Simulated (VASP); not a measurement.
Level of theory: PBE GGA, VASP's PBE PAW potentials (set 64) (plane waves; VASP).

The input files of a VASP run:

### INCAR
```
ISMEAR = 0   # Gaussian
SYSTEM = ErN
ALGO = Normal
EDIFF = 1E-6   # SCF stop (eV)
LMAXMIX = 6   # l cut-off of mixed one-centre charges
SIGMA = 0.05
LREAL = F   # projection in real space or not
NELM = 100
ENCUT = 625   # plane-wave cut-off (eV)
PREC = Accurate
LCHARG = F
LASPH = T
GGA = PE
ISIF = 2
LWAVE = F
```

**KPOINTS**
```
K-points
0
Gamma
 9 9 9
```

POSCAR:
```
ErN
4.81760
  0.0000000000   0.5000000000   0.5000000000
  0.5000000000   0.0000000000   0.5000000000
  0.5000000000   0.5000000000   0.0000000000
Er N
1 1
Direct
  0.0000000000   0.0000000000   0.0000000000
  0.5000000000   0.5000000000   0.5000000000
```

POTCAR, in this order: Er_3 N (PBE.64 set). Program: vasp_std.

Output of the run:

File OSZICAR:
```
       N       E                     dE             d eps       ncg     rms          rms(c)
DAV:   1     0.457111675611E+02    0.45711E+02   -0.78270E+03  1185   0.156E+03
DAV:   2    -0.154781995036E+02   -0.61189E+02   -0.56650E+02  1327   0.434E+02
DAV:   3    -0.186326724468E+02   -0.31545E+01   -0.31289E+01  1275   0.800E+01
DAV:   4    -0.186667675793E+02   -0.34095E-01   -0.34020E-01  1246   0.552E+00
DAV:   5    -0.186670455720E+02   -0.27799E-03   -0.27768E-03  1260   0.437E-01    0.283E+01
DAV:   6    -0.165128233524E+02    0.21542E+01   -0.16729E+01  1388   0.363E+01    0.249E+01
DAV:   7    -0.163972521052E+02    0.11557E+00   -0.91064E-01  1427   0.896E+00    0.163E+01
DAV:   8    -0.164002399187E+02   -0.29878E-02   -0.57508E-02  1236   0.416E+00    0.323E+00
DAV:   9    -0.163989930225E+02    0.12469E-02   -0.29696E-03  1276   0.740E-01    0.531E-01
DAV:  10    -0.163991531490E+02   -0.16013E-03   -0.32409E-04  1156   0.218E-01    0.114E-01
DAV:  11    -0.163991510916E+02    0.20574E-05   -0.14082E-05  1038   0.477E-02    0.162E-02
DAV:  12    -0.163991511451E+02   -0.53489E-07   -0.40065E-06  1087   0.248E-02
   1 F= -.16399151E+02 E0= -.16399134E+02  d E =-.332981E-04
```

OUTCAR:
```
------------------------ aborting loop because EDIFF is reached ----------------------------------------
  FORCE on cell =-STRESS in cart. coord.  units (eV):
  Direction    XX          YY          ZZ          XY          YZ          ZX
  --------------------------------------------------------------------------------------
  Total        0.4875678      0.4875678      0.4875678      0.0000000      0.0000000     -0.0000000
  in kB       27.9455984     27.9455984     27.9455984      0.0000000      0.0000000     -0.0000000
  external PRESSURE =      27.9455984 kB  Pullay stress =       0.0000000 kB
  volume of cell :       27.95
      direct lattice vectors                 reciprocal lattice vectors
     0.000000000  2.408800000  2.408800000    -0.207572235  0.207572235  0.207572235
     2.408800000  0.000000000  2.408800000     0.207572235 -0.207572235  0.207572235
     2.408800000  2.408800000  0.000000000     0.207572235  0.207572235 -0.207572235
  FREE ENERGIE OF THE ION-ELECTRON SYSTEM (eV)
  ---------------------------------------------------
  free  energy   TOTEN  =       -16.3991511451 eV

  energy  without entropy=      -16.3991178471  energy(sigma->0) =      -16.39913450
```
(Selected blocks of OUTCAR.)

The 4f electrons are frozen in the core of the lanthanide potential, so 4f levels, which can set the real gap, and their magnetism are missing.

The structure comes from a computed database's ErN entry (Fm-3m); how it stands against other phases isn't given here. The cell was not relaxed at this level. The run is one of a series of settings (ENCUT = 625 against the base run), some of them coarse on purpose.
